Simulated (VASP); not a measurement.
VASP runs on AlAs (zinc blende) share one base input (PBE GGA, plane waves, VASP's PBE PAW potentials (set 64)) and change the settings named in each case.

**POSCAR**
```
AlAs
1
    0.0000000000     2.8866000000     2.8866000000
    2.8866000000     0.0000000000     2.8866000000
    2.8866000000     2.8866000000     0.0000000000
Al As
1 1
Direct
  0.0000000000   0.0000000000   0.0000000000
  0.2500000000   0.2500000000   0.2500000000
```

KPOINTS:
```
Automatic mesh
0
Gamma
7 7 7
0 0 0
```

### INCAR
```
SYSTEM = AlAs
PREC = Accurate
ENCUT = 400
EDIFF = 1E-6
NELM = 100
ALGO = Normal
LREAL = .FALSE.
LASPH = .TRUE.
ISMEAR = 0
SIGMA = 0.05
GGA = PE
LMAXMIX = 4
LWAVE = .FALSE.
LCHARG = .FALSE.
ISIF = 2
```

POTCAR, in this order: Al As (PBE.64 set). Program: vasp_std.

```json
[
 {"change": "base run", "E (eV/atom)": "-4.6903", "P (GPa)": "-1.36", "−TS (eV)": "0.0000"},
 {"change": "ISMEAR = -1, SIGMA = 0.02", "E (eV/atom)": "-4.6903", "P (GPa)": "-1.36", "−TS (eV)": "0.0000"},
 {"change": "ISMEAR = 2, SIGMA = 0.01", "E (eV/atom)": "-4.6903", "P (GPa)": "-1.36", "−TS (eV)": "0.0000"},
 {"change": "ISMEAR = 1, SIGMA = 0.5", "E (eV/atom)": "-4.6900", "P (GPa)": "-1.39", "−TS (eV)": "0.0105"},
 {"change": "ISMEAR = -1", "E (eV/atom)": "-4.6903", "P (GPa)": "-1.36", "−TS (eV)": "0.0000"},
 {"change": "ISMEAR = 1", "E (eV/atom)": "-4.6903", "P (GPa)": "-1.36", "−TS (eV)": "0.0000"},
 {"change": "ISMEAR = 2", "E (eV/atom)": "-4.6903", "P (GPa)": "-1.36", "−TS (eV)": "0.0000"},
 {"change": "ISMEAR = -5, SIGMA removed", "E (eV/atom)": "-4.6903", "P (GPa)": "-1.36", "−TS (eV)": "0.0000"},
 {"change": "ISMEAR = -4, SIGMA removed", "E (eV/atom)": "-4.6903", "P (GPa)": "-1.36", "−TS (eV)": "0.0000"}
]
```

The compound is AlAs in the zinc blende structure. The cell was not relaxed at this level.
